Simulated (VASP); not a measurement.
These are PBE GGA, VASP's PBE PAW potentials (set 64) (plane waves; VASP) values and carry that method's errors.

VASP input:

### INCAR
```
# general
SYSTEM  = CsPbCl3
PREC    = Accurate
ENCUT   = 500
LREAL   = .FALSE.   # projection in real space or not
LASPH   = .TRUE.

# electronic loop
EDIFF   = 1E-6   # SCF stop (eV)
NELM    = 100   # most electronic steps
ALGO    = Normal   # blocked Davidson
LMAXMIX = 4   # l cut-off of mixed one-centre charges

# smearing
ISMEAR  = 1
SIGMA   = 0.1

# functional
GGA     = PE   # PBE

# ions
IBRION  = 2
NSW     = 40   # most ionic steps
ISIF    = 3
EDIFFG  = -0.02
PSTRESS = 300

# output
LWAVE   = .FALSE.
LCHARG  = .FALSE.
```

File POSCAR:
```
CsPbCl3
1.0
  5.0485664277   0.0000000000   0.0000000000
  0.0000000000   5.0485664277   0.0000000000
  0.0000000000   0.0000000000   5.0485664277
Cs Pb Cl
1 1 3
Cart
  0.0000000000   0.0000000000   0.0000000000
  2.5242832138   2.5242832138   2.5242832138
  2.5242832138   0.0000000000   2.5242832138
  0.0000000000   2.5242832138   2.5242832138
  2.5242832138   2.5242832138   0.0000000000
```

File KPOINTS:
```
Regular mesh
0
G
6 6 6
```

POTCAR, in this order: Cs_sv Pb_d Cl (PBE.64 set). Program: vasp_std.

What VASP printed:

File OSZICAR:
```
       N       E                     dE             d eps       ncg     rms          rms(c)
DAV:   1     0.451869805925E+03    0.45187E+03   -0.20176E+04  1040   0.161E+03
DAV:   2     0.382519724976E+02   -0.41362E+03   -0.40254E+03  1232   0.388E+02
DAV:   3    -0.132530456574E+02   -0.51505E+02   -0.50682E+02  1296   0.141E+02
DAV:   4    -0.153531086961E+02   -0.21001E+01   -0.20944E+01  1336   0.320E+01
DAV:   5    -0.154250885305E+02   -0.71980E-01   -0.71777E-01  1454   0.567E+00    0.115E+01
DAV:   6    -0.149296870971E+02    0.49540E+00   -0.11259E+00  1406   0.100E+01    0.708E+00
DAV:   7    -0.149146632209E+02    0.15024E-01   -0.70148E-01  1646   0.590E+00    0.188E+00
DAV:   8    -0.149136198376E+02    0.10434E-02   -0.11956E-01  1532   0.376E+00    0.496E-01
DAV:   9    -0.149137869067E+02   -0.16707E-03   -0.10697E-02  1638   0.108E+00    0.855E-02
DAV:  10    -0.149140660364E+02   -0.27913E-03   -0.94896E-04  1518   0.211E-01    0.387E-02
DAV:  11    -0.149141166250E+02   -0.50589E-04   -0.10262E-04  1406   0.115E-01    0.960E-03
DAV:  12    -0.149141222052E+02   -0.55802E-05   -0.16451E-05  1558   0.495E-02    0.805E-03
DAV:  13    -0.149141227425E+02   -0.53726E-06   -0.12340E-06  1022   0.828E-03
   1 F= 0.91802096E+01 E0= 0.91803097E+01  d E =0.918021E+01
       N       E                     dE             d eps       ncg     rms          rms(c)
DAV:   1    -0.280309443848E+02   -0.13117E+02   -0.48455E+02  1406   0.264E+02    0.371E+01
DAV:   2    -0.115821542599E+02    0.16449E+02   -0.38266E+01  1258   0.136E+02    0.100E+01
DAV:   3    -0.893916690954E+01    0.26430E+01   -0.11030E+01  1502   0.409E+01    0.617E+00
DAV:   4    -0.888449271309E+01    0.54674E-01   -0.53872E-01  1506   0.563E+00    0.172E+00
DAV:   5    -0.888015310487E+01    0.43396E-02   -0.91237E-02  1318   0.399E+00    0.706E-01
DAV:   6    -0.888272824666E+01   -0.25751E-02   -0.88739E-03  1548   0.858E-01    0.269E-01
DAV:   7    -0.888304360059E+01   -0.31535E-03   -0.75377E-04  1508   0.199E-01    0.123E-01
DAV:   8    -0.888299774786E+01    0.45853E-04   -0.43805E-04  1280   0.131E-01    0.450E-02
DAV:   9    -0.888299477262E+01    0.29752E-05   -0.52951E-05  1266   0.648E-02    0.112E-02
DAV:  10    -0.888299572159E+01   -0.94897E-06   -0.25719E-06  1058   0.182E-02
   2 F= 0.10034637E+02 E0= 0.10035460E+02  d E =0.854427E+00
       N       E                     dE             d eps       ncg     rms          rms(c)
DAV:   1    -0.204841286301E+02   -0.11601E+02   -0.23180E+02  1284   0.248E+02    0.171E+01
DAV:   2    -0.146847014560E+02    0.57994E+01   -0.15493E+01  1354   0.479E+01    0.581E+00
DAV:   3    -0.133590272119E+02    0.13257E+01   -0.50777E+00  1450   0.293E+01    0.292E+00
DAV:   4    -0.133598564082E+02   -0.82920E-03   -0.20659E-01  1580   0.338E+00    0.284E+00
DAV:   5    -0.133506444837E+02    0.92119E-02   -0.20106E-02  1308   0.262E+00    0.113E+00
DAV:   6    -0.133482816968E+02    0.23628E-02   -0.15345E-02  1472   0.984E-01    0.417E-01
DAV:   7    -0.133483313493E+02   -0.49653E-04   -0.10818E-03  1546   0.325E-01    0.577E-02
DAV:   8    -0.133483327075E+02   -0.13583E-05   -0.72758E-05  1548   0.777E-02    0.696E-02
DAV:   9    -0.133483330090E+02   -0.30143E-06   -0.23784E-05  1456   0.920E-02    0.259E-02
DAV:  10    -0.133483360608E+02   -0.30518E-05   -0.47205E-06  1324   0.228E-02    0.979E-03
DAV:  11    -0.133483375484E+02   -0.14876E-05   -0.14074E-06   774   0.199E-02    0.111E-03
DAV:  12    -0.133483374497E+02    0.98696E-07   -0.47496E-07   612   0.723E-03
   3 F= 0.88224919E+01 E0= 0.88226070E+01  d E =-.357718E+00
       N       E                     dE             d eps       ncg     rms          rms(c)
DAV:   1    -0.132626708010E+02    0.85667E-01   -0.15434E-01  1350   0.565E+00    0.485E-01
DAV:   2    -0.132582073054E+02    0.44635E-02   -0.98955E-03  1388   0.153E+00    0.153E-01
DAV:   3    -0.132573194004E+02    0.88790E-03   -0.32406E-03  1422   0.839E-01    0.740E-02
DAV:   4    -0.132573232983E+02   -0.38979E-05   -0.11906E-04  1582   0.916E-02    0.507E-02
DAV:   5    -0.132573324125E+02   -0.91142E-05   -0.17961E-05  1290   0.602E-02    0.107E-02
DAV:   6    -0.132573355718E+02   -0.31593E-05   -0.31068E-06  1172   0.132E-02    0.185E-03
DAV:   7    -0.132573353970E+02    0.17475E-06   -0.29678E-07   598   0.483E-03
   4 F= 0.88214802E+01 E0= 0.88215952E+01  d E =-.358729E+00
```

**OUTCAR**
```
------------------------ aborting loop because EDIFF is reached ----------------------------------------
  FORCE on cell =-STRESS in cart. coord.  units (eV):
  Direction    XX          YY          ZZ          XY          YZ          ZX
  --------------------------------------------------------------------------------------
  Total       22.0353962     22.0353962     22.0353962     -0.0000000      0.0000000      0.0000000
  in kB      299.4100316    299.4100316    299.4100316     -0.0000000      0.0000000      0.0000000
  external PRESSURE =      -0.5899684 kB  Pullay stress =     300.0000000 kB
  volume of cell :      117.91
      direct lattice vectors                 reciprocal lattice vectors
     4.903675237 -0.000000000  0.000000000     0.203928676 -0.000000000 -0.000000000
     0.000000000  4.903675237 -0.000000000     0.000000000  0.203928676 -0.000000000
     0.000000000  0.000000000  4.903675237    -0.000000000  0.000000000  0.203928676
 POSITION                                       TOTAL-FORCE (eV/Angst)
 -----------------------------------------------------------------------------------
      0.00000      0.00000      0.00000        -0.000000     -0.000000      0.000000
      2.45184      2.45184      2.45184         0.000000     -0.000000      0.000000
      2.45184     -0.00000      2.45184        -0.000000      0.000000      0.000000
      0.00000      2.45184      2.45184        -0.000000      0.000000      0.000000
      2.45184      2.45184      0.00000        -0.000000     -0.000000      0.000000
 -----------------------------------------------------------------------------------
    total drift:                                0.000000      0.000000     -0.000000
  FREE ENERGIE OF THE ION-ELECTRON SYSTEM (eV)
  ---------------------------------------------------
  free  energy   TOTEN  =       -13.2573353970 eV

  energy  without entropy=      -13.2569902323  energy(sigma->0) =      -13.25722034
  enthalpy is  TOTEN    =         8.8214801725 eV   P V=       22.0788155695

 reached required accuracy - stopping structural energy minimisation
```
(Selected blocks of OUTCAR.)

File CONTCAR:
```
CsPbCl3
   1.00000000000000
     4.9036752370000665   -0.0000000000000000    0.0000000000000000
     0.0000000000000000    4.9036752370000665   -0.0000000000000000
     0.0000000000000000    0.0000000000000000    4.9036752370000665
  Cs              Pb              Cl
     1     1     3
Direct
     0.0000000000000000    0.0000000000000000    0.0000000000000000
     0.5000000000000000    0.5000000000000000    0.5000000000000000
     0.5000000000000000    0.0000000000000000    0.5000000000000000
     0.0000000000000000    0.5000000000000000    0.5000000000000000
     0.5000000000000000    0.5000000000000000    0.0000000000000000
```

OUTCAR:
```
 val. band max:        7.3485589169   @ k =   0.5000   0.5000   0.3333

 cond. band min:       7.7356374687   @ k =   0.5000   0.5000   0.5000


 Fermi energy:         7.7155040441

 k-point     1 :       0.0000    0.0000    0.0000
  band No.  band energies     occupation
      1     -16.0735      2.00000
      2     -12.3167      2.00000
      3     -12.3167      2.00000
      4     -11.9500      2.00000
      5     -10.8195      2.00000
      6     -10.8195      2.00000
      7     -10.8195      2.00000
      8      -8.7522      2.00000
      9      -8.7522      2.00000
     10      -3.2273      2.00000
     11      -3.2273      2.00000
     12      -3.2273      2.00000
     13      -1.1743      2.00000
     14      -1.1743      2.00000
     15      -1.1743      2.00000
     16       0.0900      2.00000
     17       1.5924      2.00000
     18       1.5924      2.00000
     19       1.5924      2.00000
     20       2.0886      2.00000
     21       2.0886      2.00000
     22       2.0886      2.00000
     23       8.7089     -0.00000
     24       8.7089     -0.00000
     25       9.1706     -0.00000
     26       9.8610      0.00000

 k-point     2 :       0.1667    0.0000    0.0000
  band No.  band energies     occupation
      1     -16.0653      2.00000
      2     -12.3156      2.00000
      3     -12.2487      2.00000
      4     -11.8661      2.00000
      5     -10.8233      2.00000
      6     -10.8233      2.00000
      7     -10.8194      2.00000
      8      -9.0742      2.00000
      9      -8.7501      2.00000
     10      -3.1688      2.00000
     11      -3.1688      2.00000
     12      -3.1160      2.00000
     13      -1.8079      2.00000
     14      -1.1999      2.00000
     15      -1.1999      2.00000
     16       0.8091      2.00000
     17       1.5047      2.00000
     18       1.5514      2.00000
     19       1.5514      2.00000
     20       2.0154      2.00000
     21       2.0154      2.00000
     22       2.3631      2.00000
...
```

Energy and stress use the plane-wave basis of the starting cell. Unless said otherwise, spin-orbit coupling is left out, though it shifts the bands of the heavy elements here.

The compound is CsPbCl3 in the cubic perovskite structure, the ideal cubic form; the compound distorts at low or room temperature. This run relaxes it under an external pressure of 30 GPa. At this pressure it comes out as a metal on this mesh: the "val. band max" and "cond. band min" lines don't mark a gap, as the states at k = (0.5, 0.5, 0.5) next to the Fermi energy are partly filled. Symmetry was kept, so distortions that lower it aren't found.
